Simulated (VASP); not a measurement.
# Ga (relaxed from the A7 structure, space group R-3m): computed properties

Calculation: PBEsol GGA, VASP's PBE PAW potentials (set 64) (plane waves; VASP).

```yaml
space_group: R-3m (166)
cell: a = b = 3.296 Å, c = 5.737 Å, α = β = 90.00°, γ = 120.00°
volume_per_atom: 17.99 Å^3/atom
band gap (on the k-mesh): none (metal, semimetal or under 0.01 eV)
density: 6.44 g/cm³
```

```yaml
crystal:
  lattice:
    - [1.64796, 0.95145, 3.82479]
    - [-1.64796, 0.95145, 3.82479]
    - [0.00000, -1.90290, 3.82479]
  atoms:
    - { symbol: Ga, position: [0.25000, 0.25000, 0.25000] }
    - { symbol: Ga, position: [0.75000, 0.75000, 0.75000] }
```

The structure was generated: Ga was put into the A7 type (R-3m), which need not be its known phase. It was relaxed first, which changed the volume by +9 % and undid the A7 pairing of layers: with the atoms at 0.25 and 0.75 the layers are evenly spaced, and the crystal is a simple rhombohedral lattice with one atom per primitive cell. The a and c above are for that lattice; the two-atom cell listed is twice its primitive cell. Symmetry was kept, so distortions that lower it aren't found.
